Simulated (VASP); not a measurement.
Given:

```
CELL_PARAMETERS angstrom
      0.00000     2.95537     2.95537
      2.95537     0.00000     2.95537
      2.95537     2.95537     0.00000
ATOMIC_POSITIONS crystal
  Eu 0.00000 0.00000 0.00000
  S  0.50000 0.50000 0.50000
```

Computed with vdW-DF-cx, VASP's PBE PAW potentials (set 64) (plane waves; VASP 6.6.1). Run with 520 eV cut-off, 8×8×8 Γ-centred mesh, Gaussian smearing of 0.050 eV, potentials Eu_2 S.

The 4f electrons are frozen in the core of the lanthanide potential, so 4f levels, which can set the real gap, and their magnetism are missing.

Question: The job: EuS (rock salt), 2 atoms, vdW-DF-cx, static run, 520 eV, 8×8×8 Γ-centred mesh. Roughly how much core time does it take on a busy server core?

Answer: About 30 core-seconds (one run on a shared machine, a rough figure). It had 29 irreducible k-points, 11 bands, up to 1411 plane waves and 13 electronic steps.

The compound is EuS in the rock salt structure. This cell is one point of a volume scan, at 1.06 of the reference volume.
